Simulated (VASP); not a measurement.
Method: PBE GGA + U (Dudarev), VASP's PBE PAW potentials (set 64) (plane waves; VASP).

VASP input:

### POSCAR
```
KMnF3
1
    8.5284532153    -0.0000000000    -0.0000000000
    0.0000000000     4.2642266076    -0.0000000000
    0.0000000000    -0.0000000000     4.2642266076
K Mn F
2 2 6
Direct
  0.2500000000   0.5000000000   0.5000000000
  0.7500000000   0.5000000000   0.5000000000
  0.0000000000   0.0000000000   0.0000000000
  0.5000000000   0.0000000000   0.0000000000
  0.2500000000   0.0000000000   0.0000000000
  0.7500000000   0.0000000000   0.0000000000
  0.0000000000   0.5000000000   0.0000000000
  0.5000000000   0.5000000000   0.0000000000
  0.0000000000   0.0000000000   0.5000000000
  0.5000000000   0.0000000000   0.5000000000
```

### INCAR
```
ISIF = 2   ! forces and stress, cell fixed
LDAUTYPE = 2   ! Dudarev
LASPH = .True.   ! aspherical one-centre terms
LREAL = .False.
ALGO = Normal   ! blocked Davidson
EDIFF = 1E-6   ! SCF stop (eV)
PREC = Accurate
LMAXMIX = 4   ! l cut-off of mixed one-centre charges
LDAUU = 0 3.9 0
ISPIN = 2   ! spin-polarised
GGA = PE   ! PBE
LORBIT = 11
ISMEAR = 0   ! Gaussian
LDAU = .True.
LCHARG = .False.
LWAVE = .False.
SIGMA = 0.05
LDAUJ = 0 0 0
LDAUL = -1 2 -1
LDAUPRINT = 1
NELM = 100   ! most electronic steps
ENCUT = 520   ! plane-wave cut-off (eV)
SYSTEM = KMnF3
```

**KPOINTS**
```
Automatic
0
G
 3 6 6
```

POTCAR, in this order: K_sv Mn_pv F (PBE.64 set). Program: vasp_std. The INCAR also sets starting moments of +4.7 and -4.7 μB on the two Mn, and zero on K and F.

Output

OUTCAR:
```
 ion  position               nearest neighbor table
   1  0.250  0.500  0.500-
   2  0.750  0.500  0.500-
   3  0.000  0.000  0.000-   7 2.13   9 2.13   9 2.13   7 2.13   5 2.13   6 2.13
   4  0.500  0.000  0.000-   8 2.13  10 2.13  10 2.13   8 2.13   5 2.13   6 2.13
   5  0.250  0.000  0.000-   3 2.13   4 2.13
   6  0.750  0.000  0.000-   3 2.13   4 2.13
   7  0.000  0.500  0.000-   3 2.13   3 2.13
   8  0.500  0.500  0.000-   4 2.13   4 2.13
   9  0.000  0.000  0.500-   3 2.13   3 2.13
  10  0.500  0.000  0.500-   4 2.13   4 2.13
  LATTYP: Found a simple tetragonal cell.
 ALAT       =     4.2642266076
 C/A-ratio  =     2.0000000000
 Subroutine PRICEL returns following result:
  LATTYP: Found a simple cubic cell.
 ALAT       =     4.2642266077
 Subroutine GETGRP returns: Found 16 space group operations
The static configuration has the point symmetry D_4h.
The dynamic configuration has the point symmetry D_4h.
The overall configuration has the point symmetry D_4h.
 Subroutine INISYM returns: Found 16 space group operations
 Subroutine IBZKPT returns following result:
 Found     20 irreducible k-points:

 Following reciprocal coordinates:
            Coordinates               Weight
  0.000000  0.000000  0.000000      1.000000
  0.333333  0.000000  0.000000      2.000000
  0.000000  0.166667  0.000000      4.000000
  0.333333  0.166667  0.000000      8.000000
  0.000000  0.333333  0.000000      4.000000
  0.333333  0.333333  0.000000      8.000000
  0.000000  0.500000  0.000000      2.000000
  0.333333  0.500000  0.000000      4.000000
  0.000000  0.166667  0.166667      4.000000
  0.333333  0.166667  0.166667      8.000000
  0.000000  0.333333  0.166667      8.000000
  0.333333  0.333333  0.166667     16.000000
  0.000000  0.500000  0.166667      4.000000
  0.333333  0.500000  0.166667      8.000000
  0.000000  0.333333  0.333333      4.000000
  0.333333  0.333333  0.333333      8.000000
  0.000000  0.500000  0.333333      4.000000
  0.333333  0.500000  0.333333      8.000000
  0.000000  0.500000  0.500000      1.000000
  0.333333  0.500000  0.500000      2.000000
   k-points           NKPTS =     20   k-points in BZ     NKDIM =     20   number of bands    NBANDS=     51
   number of dos      NEDOS =    301   number of ions     NIONS =     10
   total plane-waves  NPLWV =  65536
   dimension x,y,z NGX =    64 NGY =   32 NGZ =   32
   dimension x,y,z NGXF=   128 NGYF=   64 NGZF=   64
   ions per type =               2   2   6
   PREC   = accura    normal or accurate (medium, high low for compatibility)
   ISTART =      0    job   : 0-new  1-cont  2-samecut
   ICHARG =      2    charge: 1-file 2-atom 10-const
   ISPIN  =      2    spin polarized calculation?
   LNONCOLLINEAR =      F non collinear calculations
   LSORBIT =      F    spin-orbit coupling
   INIWAV =      1    electr: 0-lowe 1-rand  2-diag
   ENCUT  =  520.0 eV  38.22 Ry    6.18 a.u.  15.86  7.93  7.93*2*pi/ulx,y,z
   NELM   =    100;   NELMIN=  2; NELMDL= -5     # of ELM steps
   EDIFF  = 0.1E-05   stopping-criterion for ELM
   LREAL  =      F    real-space projection
   NLSPLINE    = F    spline interpolate recip. space projectors
   LMAXMIX     =    4 max onsite mixed and CHGCAR
   VOSKOWN=      0    Vosko Wilk Nusair interpolation
   EDIFFG = 0.1E-04   stopping-criterion for IOM
   NSW    =      0    number of steps for IOM
   NBLOCK =      1;   KBLOCK =      1    inner block; outer block
   IBRION =     -1    ionic relax: 0-MD 1-quasi-New 2-CG
   NFREE  =      0    steps in history (QN), initial steepest desc. (CG)
   ISIF   =      2    stress and relaxation
   ISYM   =      2    0-nonsym 1-usesym 2-fastsym
   TEIN   =    0.0    initial temperature
...
```

### OSZICAR
```
       N       E                     dE             d eps       ncg     rms          rms(c)
DAV:   1     0.104852845887E+04    0.10485E+04   -0.47407E+04  4320   0.176E+03
DAV:   2     0.529410118598E+02   -0.99559E+03   -0.95659E+03  4622   0.515E+02
DAV:   3    -0.551256559830E+02   -0.10807E+03   -0.10755E+03  5130   0.177E+02
DAV:   4    -0.579458979836E+02   -0.28202E+01   -0.28111E+01  5144   0.281E+01
DAV:   5    -0.580927531466E+02   -0.14686E+00   -0.14678E+00  6920   0.472E+00    0.218E+01
DAV:   6    -0.541490964859E+02    0.39437E+01   -0.36346E+01  4545   0.323E+01    0.159E+01
DAV:   7    -0.549725902352E+02   -0.82349E+00   -0.25689E+00  4880   0.110E+01    0.107E+01
DAV:   8    -0.536030692986E+02    0.13695E+01   -0.99325E-01  4946   0.770E+00    0.511E+00
DAV:   9    -0.551801303374E+02   -0.15771E+01   -0.25205E-01  5083   0.517E+00    0.125E+00
DAV:  10    -0.551908778138E+02   -0.10747E-01   -0.83013E-02  5168   0.179E+00    0.352E-01
DAV:  11    -0.551940747434E+02   -0.31969E-02   -0.77255E-03  5404   0.439E-01    0.170E-01
DAV:  12    -0.551950071072E+02   -0.93236E-03   -0.94389E-04  5289   0.237E-01    0.995E-02
DAV:  13    -0.551950136475E+02   -0.65403E-05   -0.34298E-04  4824   0.941E-02    0.822E-02
DAV:  14    -0.551950449774E+02   -0.31330E-04   -0.11532E-04  4896   0.535E-02    0.337E-02
DAV:  15    -0.551950518510E+02   -0.68736E-05   -0.73118E-06  5136   0.211E-02    0.109E-02
DAV:  16    -0.551950510561E+02    0.79491E-06   -0.29593E-06  3760   0.129E-02
   1 F= -.55195051E+02 E0= -.55195051E+02  d E =-.964824E-18  mag=     0.0000
```

**OUTCAR**
```
------------------------ aborting loop because EDIFF is reached ----------------------------------------
  FORCE on cell =-STRESS in cart. coord.  units (eV):
  Direction    XX          YY          ZZ          XY          YZ          ZX
  --------------------------------------------------------------------------------------
  Total       -0.0858102     -0.0380053     -0.0380053     -0.0000000      0.0000000     -0.0000000
  in kB       -0.8865408     -0.3926480     -0.3926480     -0.0000000      0.0000000     -0.0000000
  external PRESSURE =      -0.5572789 kB  Pullay stress =       0.0000000 kB
  volume of cell :      155.08
      direct lattice vectors                 reciprocal lattice vectors
     8.528453215  0.000000000  0.000000000     0.117254557  0.000000000  0.000000000
     0.000000000  4.264226608  0.000000000     0.000000000  0.234509113  0.000000000
     0.000000000  0.000000000  4.264226608     0.000000000  0.000000000  0.234509113
 POSITION                                       TOTAL-FORCE (eV/Angst)
 -----------------------------------------------------------------------------------
      2.13211      2.13211      2.13211        -0.000000      0.000000     -0.000000
      6.39634      2.13211      2.13211        -0.000000      0.000000     -0.000000
      0.00000      0.00000      0.00000        -0.000000      0.000000     -0.000000
      4.26423      0.00000      0.00000        -0.000000      0.000000     -0.000000
      2.13211      0.00000      0.00000         0.000000     -0.000000      0.000000
      6.39634      0.00000      0.00000         0.000000     -0.000000      0.000000
      0.00000      2.13211      0.00000        -0.000000      0.000000     -0.000000
      4.26423      2.13211      0.00000        -0.000000      0.000000     -0.000000
      0.00000      0.00000      2.13211        -0.000000      0.000000     -0.000000
      4.26423      0.00000      2.13211        -0.000000      0.000000     -0.000000
 -----------------------------------------------------------------------------------
    total drift:                                0.000000     -0.000000      0.000000
  FREE ENERGIE OF THE ION-ELECTRON SYSTEM (eV)
  ---------------------------------------------------
  free  energy   TOTEN  =       -55.1950510561 eV

  energy  without entropy=      -55.1950510561  energy(sigma->0) =      -55.19505106

 total charge

# of ion       s       p       d       tot
------------------------------------------
    1        1.952   5.581   0.016   7.548
    2        1.952   5.581   0.016   7.548
    3        0.165   6.147   4.950  11.261
    4        0.165   6.147   4.950  11.261
    5        1.732   4.362   0.000   6.094
    6        1.732   4.362   0.000   6.094
    7        1.732   4.362   0.000   6.094
    8        1.732   4.362   0.000   6.094
    9        1.732   4.362   0.000   6.094
   10        1.732   4.362   0.000   6.094
--------------------------------------------------
tot         14.625  49.628   9.931  74.184

 magnetization (x)

# of ion       s       p       d       tot
------------------------------------------
    1        0.000   0.000   0.000   0.000
    2        0.000   0.000   0.000   0.000
    3        0.022   0.021   4.631   4.673
    4       -0.022  -0.021  -4.631  -4.673
    5        0.000   0.000   0.000   0.000
    6        0.000   0.000   0.000   0.000
    7        0.005   0.036   0.000   0.040
    8       -0.005  -0.036   0.000  -0.040
    9        0.005   0.036   0.000   0.040
   10       -0.005  -0.036   0.000  -0.040
--------------------------------------------------
tot          0.000   0.000   0.000   0.000
```
(Selected blocks of OUTCAR.)

The magnetic order is A-type antiferromagnetic: Mn moments are parallel within planes normal to a and alternate along a. KMnF3's known order is G-type, with all Mn neighbours antiparallel, which this doubled cell can't hold, so this isn't the magnetic ground state.

The structure comes from a computed database's KMnF3 entry (Pm-3m); how it stands against other phases isn't given here. It was relaxed first.
